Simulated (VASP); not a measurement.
Method: LDA (Ceperley-Alder, Perdew-Zunger), VASP's LDA PAW potentials (set 64) (plane waves; VASP).

VASP ran on this input.

INCAR:
```
! general
SYSTEM  = Mg2Sn
PREC    = Accurate
ENCUT   = 500   ! plane-wave cut-off (eV)
LREAL   = .False.
LASPH   = .True.   ! aspherical one-centre terms

! electronic loop
EDIFF   = 1E-6
NELM    = 100
ALGO    = Normal   ! blocked Davidson
LMAXMIX = 4   ! l cut-off of mixed one-centre charges

! smearing
ISMEAR  = 1
SIGMA   = 0.1   ! width (eV)

! ions
IBRION  = 2
NSW     = 40   ! most ionic steps
ISIF    = 3   ! ions, shape and volume
EDIFFG  = -0.02
PSTRESS = 200

! output
LWAVE   = .False.
LCHARG  = .False.
```

**POSCAR**
```
Mg2Sn
1
   -0.0000000000     3.0620278171     3.0620278171
    3.0620278171    -0.0000000000     3.0620278171
    3.0620278171     3.0620278171    -0.0000000000
Mg Sn
2 1
Direct
  0.2500000000   0.2500000000   0.2500000000
  0.7500000000   0.7500000000   0.7500000000
  0.0000000000   0.0000000000   0.0000000000
```

File KPOINTS:
```
Automatic mesh
0
Gamma
9 9 9
0 0 0
```

POTCAR, in this order: Mg Sn_d (LDA.64 set). Program: vasp_std.

What VASP printed:

File OSZICAR:
```
       N       E                     dE             d eps       ncg     rms          rms(c)
DAV:   1     0.948924314291E+02    0.94892E+02   -0.86840E+03   920   0.158E+03
DAV:   2    -0.160847473719E+01   -0.96501E+02   -0.94087E+02   955   0.342E+02
DAV:   3    -0.836023465300E+01   -0.67518E+01   -0.66553E+01  1150   0.855E+01
DAV:   4    -0.852145747196E+01   -0.16122E+00   -0.16120E+00  1081   0.146E+01
DAV:   5    -0.852750574436E+01   -0.60483E-02   -0.60482E-02  1235   0.267E+00    0.427E+00
DAV:   6    -0.823461289214E+01    0.29289E+00   -0.22691E-01  1065   0.230E+00    0.240E+00
DAV:   7    -0.813085069489E+01    0.10376E+00   -0.23138E-01  1040   0.369E+00    0.384E-01
DAV:   8    -0.812991535347E+01    0.93534E-03   -0.12632E-02  1125   0.131E+00    0.158E-01
DAV:   9    -0.812976843636E+01    0.14692E-03   -0.77744E-04  1125   0.325E-01    0.417E-02
DAV:  10    -0.812973644793E+01    0.31988E-04   -0.10406E-04  1040   0.975E-02    0.682E-03
DAV:  11    -0.812973673985E+01   -0.29192E-06   -0.43685E-06  1161   0.219E-02
   1 F= -.96208651E+00 E0= -.96211312E+00  d E =-.962087E+00
       N       E                     dE             d eps       ncg     rms          rms(c)
DAV:   1    -0.810990604495E+01    0.19830E-01   -0.30154E-02  1150   0.314E+00    0.207E-01
DAV:   2    -0.810861439525E+01    0.12916E-02   -0.24125E-03  1070   0.906E-01    0.876E-02
DAV:   3    -0.810836956398E+01    0.24483E-03   -0.59062E-04  1185   0.424E-01    0.192E-02
DAV:   4    -0.810835131496E+01    0.18249E-04   -0.29129E-05  1004   0.564E-02    0.519E-03
DAV:   5    -0.810834940626E+01    0.19087E-05   -0.11973E-06   829   0.114E-02    0.203E-03
DAV:   6    -0.810834878771E+01    0.61855E-06   -0.58661E-07   525   0.123E-02
   2 F= -.96211004E+00 E0= -.96214078E+00  d E =-.235286E-04
```

### OUTCAR
```
------------------------ aborting loop because EDIFF is reached ----------------------------------------
  FORCE on cell =-STRESS in cart. coord.  units (eV):
  Direction    XX          YY          ZZ          XY          YZ          ZX
  --------------------------------------------------------------------------------------
  Total        7.2047664      7.2047664      7.2047664      0.0000000      0.0000000     -0.0000000
  in kB      201.6379999    201.6379999    201.6379999      0.0000000      0.0000000     -0.0000000
  external PRESSURE =       1.6379999 kB  Pullay stress =     200.0000000 kB
  volume of cell :       57.25
      direct lattice vectors                 reciprocal lattice vectors
     0.000000000  3.058975774  3.058975774    -0.163453403  0.163453403  0.163453403
     3.058975774 -0.000000000  3.058975774     0.163453403 -0.163453403  0.163453403
     3.058975774  3.058975774  0.000000000     0.163453403  0.163453403 -0.163453403
  FREE ENERGIE OF THE ION-ELECTRON SYSTEM (eV)
  ---------------------------------------------------
  free  energy   TOTEN  =        -8.1083487877 eV

  energy  without entropy=       -8.1084409920  energy(sigma->0) =       -8.10837952
  enthalpy is  TOTEN    =        -0.9621100405 eV   P V=        7.1462387472

 reached required accuracy - stopping structural energy minimisation
```
(Selected blocks of OUTCAR.)

**CONTCAR**
```
Mg2Sn
   1.00000000000000
     0.0000000000000000    3.0589757735555869    3.0589757735555869
     3.0589757735555869   -0.0000000000000000    3.0589757735555869
     3.0589757735555869    3.0589757735555869    0.0000000000000000
  Mg              Sn
     2     1
Direct
     0.2500000000000000    0.2500000000000000    0.2500000000000000
     0.7500000000000000    0.7500000000000000    0.7500000000000000
     0.0000000000000000    0.0000000000000000    0.0000000000000000
```

The compound is Mg2Sn in the antifluorite structure. This run relaxes it under an external pressure of 20 GPa. Symmetry was kept, so distortions that lower it aren't found.
